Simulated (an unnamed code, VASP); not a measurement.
# In2SbAs in two plane-wave programs, part 2 of 2

Aim: how closely do two programs agree when they are given the same cell, functional and k mesh? The cell is generated by rule, not measured, and may not be a known phase. The cell is taken from a series of runs on this material, whose earlier steps may have relaxed, scaled, displaced or heated it; both programs get it as it stands.

VASP 6.6.1 and the unnamed code.

So far: Set-up; the unnamed code: relaxation of cell and atoms, PBEsol.

## Step 3: VASP: relaxation of cell and atoms, PBEsol

Level of this step: PBEsol; plane waves and PAW (As, In_d, Sb); invented cell (VASP).

The same cell, functional, mesh and smearing now go to VASP, with its own data sets.

Lines of VASP's logs that name or quote its potential files are left out.

INCAR

```
SYSTEM = In2SbAs
PREC = Accurate
ENCUT = 500
EDIFF = 1E-07
NELM = 120
ISMEAR = 0
SIGMA = 0.02
LREAL = .FALSE.
ALGO = Normal
GGA = PS
NBANDS = 44
LORBIT = 11
LWAVE = .FALSE.
LCHARG = .FALSE.
ISIF = 3
IBRION = 2
NSW = 80
EDIFFG = -0.005
LASPH = .TRUE.
GGA_COMPAT = .FALSE.
NELMIN = 4
KPAR = 2
```

POSCAR

```
In2SbAs
1.0
    6.3023330000      0.0000000000      0.0000000000
    0.0000000000      6.3023330000      0.0000000000
    0.0000000000      0.0000000000      6.3126800000
As In Sb
2 4 2
Direct
    0.7500000397      0.2499999603      0.7500000000
    0.2499999603      0.7500000397      0.7500000000
    0.0000000000      0.0000000000      0.9832763581
    0.5000000793      0.5000000793      0.9832763581
    0.5000000793      0.0000000000      0.5167238004
    0.0000000000      0.5000000793      0.5167238004
    0.2499999603      0.2499999603      0.2500000000
    0.7500000397      0.7500000397      0.2500000000
```

KPOINTS

```
Automatic mesh
0
Gamma
6 6 6
0 0 0
```

The projector-augmented-wave data sets are As, In_d and Sb (PBE family, release 64).

On the command line:

```console
mpirun -np 2 vasp_std
```

Numbers of over 12 decimals in the logs are rounded to 6 here.

The log of the run:

```text
[banner, memory and clock lines left out]
running    2 mpi-ranks, on    1 nodes
 distrk:  each k-point on    1 cores,    2 groups
 distr:  one band on    1 cores,    1 groups

 POSCAR found type information on POSCAR AsInSb
 POSCAR found :  3 types and       8 ions
|                                                                             |
|               ----> ADVICE to this user running VASP <----                  |
|                                                                             |
|     You enforced a specific xc type in the INCAR file but a different       |
|     [... a line on the potential file left out ...]
|     I HOPE YOU KNOW WHAT YOU ARE DOING!                                     |
|                                                                             |

 LDA part: xc-table for (Slater+PW92), standard interpolation
 POSCAR, INCAR and KPOINTS ok, starting setup
 FFT: planning ... GRIDC
 FFT: planning ... GRID_SOFT
 FFT: planning ... GRID
 WAVECAR not read
 entering main loop
       N       E                     dE             d eps       ncg     rms          rms(c)
DAV:   1     0.662805277552E+03    0.66281E+03   -0.30513E+04  3520   0.168E+03
DAV:   2     0.498833195660E+02   -0.61292E+03   -0.60113E+03  3584   0.432E+02
DAV:   3    -0.284500150462E+02   -0.78333E+02   -0.76115E+02  4072   0.176E+02
DAV:   4    -0.328771916684E+02   -0.44272E+01   -0.44016E+01  4328   0.422E+01
DAV:   5    -0.330683316907E+02   -0.19114E+00   -0.19106E+00  5296   0.842E+00    0.852E+00
DAV:   6    -0.323016708320E+02    0.76666E+00   -0.15718E+00  4600   0.130E+01    0.468E+00
DAV:   7    -0.322182256636E+02    0.83445E-01   -0.70037E-01  5240   0.440E+00    0.130E+00
DAV:   8    -0.322092417597E+02    0.89839E-02   -0.80221E-02  4780   0.251E+00    0.575E-01
DAV:   9    -0.322096442511E+02   -0.40249E-03   -0.91748E-03  4804   0.758E-01    0.306E-01
DAV:  10    -0.322101469199E+02   -0.50267E-03   -0.14113E-03  4912   0.166E-01    0.146E-01
DAV:  11    -0.322102754249E+02   -0.12851E-03   -0.26511E-04  4028   0.113E-01    0.197E-02
DAV:  12    -0.322102686452E+02    0.67797E-05   -0.46141E-05  4996   0.499E-02    0.307E-02
DAV:  13    -0.322102739340E+02   -0.52888E-05   -0.16412E-05  4152   0.181E-02    0.819E-03
DAV:  14    -0.322102751922E+02   -0.12582E-05   -0.15575E-06  4996   0.104E-02    0.238E-03
DAV:  15    -0.322102751644E+02    0.27765E-07   -0.42973E-07  3232   0.385E-03
   1 F= -.32210275E+02 E0= -.32210223E+02  d E =-.322103E+02
 curvature:   0.00 expect dE= 0.000E+00 dE for cont linesearch  0.000E+00
 trial: gam= 0.00000 g(F)=  0.329E-05 g(S)=  0.526E-04 ort = 0.000E+00 (trialstep = 0.100E+01)
 search vector abs. value=  0.559E-04
 bond charge predicted
       N       E                     dE             d eps       ncg     rms          rms(c)
DAV:   1    -0.322108939228E+02   -0.61873E-03   -0.17214E-02  4668   0.156E+00    0.157E-01
DAV:   2    -0.322103856776E+02    0.50825E-03   -0.14293E-03  4644   0.487E-01    0.564E-02
DAV:   3    -0.322102987014E+02    0.86976E-04   -0.31969E-04  4984   0.211E-01    0.273E-02
DAV:   4    -0.322102973397E+02    0.13617E-05   -0.14769E-05  3968   0.226E-02    0.241E-02
DAV:   5    -0.322102934807E+02    0.38590E-05   -0.18290E-06  4700   0.727E-03    0.143E-02
DAV:   6    -0.322102900839E+02    0.33967E-05   -0.11810E-06  3628   0.536E-03    0.506E-03
DAV:   7    -0.322102900667E+02    0.17240E-07   -0.15959E-07  2192   0.473E-03
   2 F= -.32210290E+02 E0= -.32210238E+02  d E =-.149023E-04
 trial-energy change:   -0.000015  1 .order   -0.000021   -0.000056    0.000014
 step:   0.6878(harm=  0.7945)  dis= 0.00014  next Energy=   -32.210293 (dE=-0.173E-04)
 reached required accuracy - stopping structural energy minimisation
```

OUTCAR, selected parts (step 3):

```text
ion  position               nearest neighbor table
   1  0.750  0.250  0.750-   5 2.67   3 2.67   6 2.67   4 2.67
   2  0.250  0.750  0.750-   6 2.67   3 2.67   5 2.67   4 2.67
   3  0.000  0.000  0.983-   1 2.67   2 2.67   7 2.79   8 2.79
   4  0.500  0.500  0.983-   1 2.67   2 2.67   8 2.79   7 2.79
   5  0.500  0.000  0.517-   1 2.67   2 2.67   8 2.79   7 2.79
   6  0.000  0.500  0.517-   2 2.67   1 2.67   8 2.79   7 2.79
   7  0.250  0.250  0.250-   3 2.79   4 2.79   5 2.79   6 2.79
   8  0.750  0.750  0.250-   3 2.79   4 2.79   5 2.79   6 2.79

  LATTYP: Found a simple tetragonal cell.
 ALAT       =     6.3023330000
 C/A-ratio  =     1.0016417730

 Subroutine GETGRP returns: Found  8 space group operations
 (whereof  4 operations were pure point group operations)

The static configuration has the point symmetry C_2v.
 The point group associated with its full space group is D_2d.

 Found     40 irreducible k-points:

   k-points           NKPTS =     40   k-points in BZ     NKDIM =     40   number of bands    NBANDS=     44

   dimension x,y,z NGX =    48 NGY =   48 NGZ =   48
   dimension x,y,z NGXF=    96 NGYF=   96 NGZF=   96

   ENCUT  =  500.0 eV  36.75 Ry    6.06 a.u.  11.49 11.49 11.51*2*pi/ulx,y,z

   NELECT =      72.0000    total number of electrons

 k-points in reciprocal lattice and weights: Automatic mesh
   0.00000000  0.00000000  0.00000000       0.005
   0.16666667  0.00000000  0.00000000       0.019
   0.33333333  0.00000000  0.00000000       0.019
   0.50000000  0.00000000  0.00000000       0.009
   0.16666667  0.16666667  0.00000000       0.019
   0.33333333  0.16666667  0.00000000       0.037
   0.50000000  0.16666667  0.00000000       0.019
   0.33333333  0.33333333  0.00000000       0.019
   0.50000000  0.33333333  0.00000000       0.019
[...]
0.50000000  0.33333333  0.50000000       0.019
   0.50000000  0.50000000  0.50000000       0.005

 average (electrostatic) potential at core
       1 -49.5861       2 -49.5861       3 -96.4184       4 -96.4183       5 -96.4183
       6 -96.4183       7 -87.3055       8 -87.3055

 E-fermi :   4.5687

 k-point     1 :       0.0000    0.0000    0.0000
  band No.  band energies     occupation
    ...
     33       2.4103      2.00000
     34       3.9812      2.00000
     35       4.4920      2.00000
     36       4.5687      1.00015
     37       4.5687      0.99985
     38       5.7447      0.00000
     39       5.9928      0.00000
     40       6.0456      0.00000
     41       6.0724      0.00000
     42       6.0960      0.00000
    ...

 k-point     2 :       0.1667    0.0000    0.0000
  band No.  band energies     occupation
    ...
     32       2.3650      2.00000
     33       2.4367      2.00000
     34       3.1488      2.00000
     35       4.2303      2.00000
     36       4.2933      2.00000
     37       5.3218      0.00000
     38       5.8462      0.00000
     39       6.1887      0.00000
     40       6.4186      0.00000
     41       6.4664      0.00000
    ...

 k-point     3 :       0.3333    0.0000    0.0000
  band No.  band energies     occupation
    ...
     32       2.1675      2.00000
     33       2.6554      2.00000
     34       2.6948      2.00000
     35       3.6767      2.00000
     36       3.7228      2.00000
     37       6.0001      0.00000
     38       6.2672      0.00000
     39       6.6758      0.00000
     40       6.8871      0.00000
     41       7.3711      0.00000
    ...

  Total       -0.0152785     -0.0152785     -0.0203716     -0.0000000      0.0000000      0.0000000
  in kB       -0.0975331     -0.0975331     -0.1300456     -0.0000000      0.0000000      0.0000000
  external PRESSURE =      -0.1083706 kB  Pullay stress =       0.0000000 kB

  energy-cutoff  :      500.00
  volume of cell :      250.98
      direct lattice vectors                 reciprocal lattice vectors
     6.304476932 -0.000000000  0.000000000     0.158617441  0.000000000  0.000000000
     0.000000000  6.304476932  0.000000000     0.000000000  0.158617441  0.000000000
     0.000000000  0.000000000  6.314531615     0.000000000  0.000000000  0.158364873

 POSITION                                       TOTAL-FORCE (eV/Angst)
 -----------------------------------------------------------------------------------
      4.72836      1.57612      4.73590         0.000000     -0.000000      0.000000
      1.57612      4.72836      4.73590         0.000000     -0.000000      0.000000
      6.30448     -0.00000      6.20913        -0.000000     -0.000000      0.002387
      3.15224      3.15224      6.20913         0.000000      0.000000      0.002387
      3.15224     -0.00000      3.26267         0.000000     -0.000000     -0.002387
      6.30448      3.15224      3.26267         0.000000      0.000000     -0.002387
      1.57612      1.57612      1.57863         0.000000     -0.000000      0.000000
      4.72836      4.72836      1.57863         0.000000     -0.000000      0.000000
 -----------------------------------------------------------------------------------
    total drift:                               -0.000432     -0.000429     -0.000827

  FREE ENERGIE OF THE ION-ELECTRON SYSTEM (eV)
  ---------------------------------------------------
  free  energy   TOTEN  =       -32.2102900667 eV

  energy  without entropy=      -32.2101855871  energy(sigma->0) =      -32.21023783

 reached required accuracy - stopping structural energy minimisation

 total charge
# of ion       s       p       d       tot
------------------------------------------
    1        1.230   1.512   0.020   2.763
    2        1.230   1.512   0.020   2.763
    3        0.861   0.704   9.874  11.440
    4        0.861   0.704   9.874  11.440
    5        0.861   0.704   9.874  11.440
    6        0.861   0.704   9.874  11.440
    7        1.137   1.346   0.020   2.503
    8        1.137   1.346   0.020   2.503
--------------------------------------------------
tot          8.181   8.534  39.576  56.291

[... 3 further parts left out ...]
```

The run keeps the 8 symmetry operations of its start, so it cannot find a distortion of lower symmetry.

## Step 4: Comparison

Known differences besides the potentials themselves: the data sets hold 112 valence electrons in the unnamed code (on its PAW soft_1 files) and 72 in VASP; the cutoff is 420 eV in the unnamed code and 500 eV in VASP; the unnamed code makes its cores anew for this functional, VASP keeps those of its PBE data sets; the unnamed code adds a Pulay correction to the stress that steers its cell, VASP none. Total energies have different zeros and are not compared.

Compared:

```tsv
quantity	unnamed code	VASP	difference
volume (Å³)	250.70	250.98	-0.11 %
edge a after relaxation, in the typed setting (Å)	6.302	6.304	-0.04 %
edge c after relaxation, in the typed setting (Å)	6.312	6.314	-0.03 %
```

## Step 5: Outcome

```json
{
  "difference in volume (relaxation of cell and atoms, PBEsol)": "-0.11 %"
}
```

What this shows: The difference in volume is -0.11 % (relaxation of cell and atoms, PBEsol), within the 1.2 % picked in this series as the mark of a large difference, as far as the stopping tolerances let one tell. The data sets hold unlike numbers of valence electrons (112 in the unnamed code and 72 in VASP), so part of the differences may come from the potentials. Such differences can come from data sets, numerical settings and the points named under the comparisons, not from the functional's error against experiment.

[Lines on the potential files, build, host, timing and source positions are cut from VASP's logs without a mark.]

[Logs are printed without paths, hosts, clocks, repeated set-up lines and the standing remarks that a program may print on its own settings, such as how far it seeks lower states.]

[Hosts, paths, dates, database ids (printed as entryN), source tags and the programs' standing remarks are cut or masked in the printed files.]

[VASP runs that did not converge can be left out without a line of their own.]
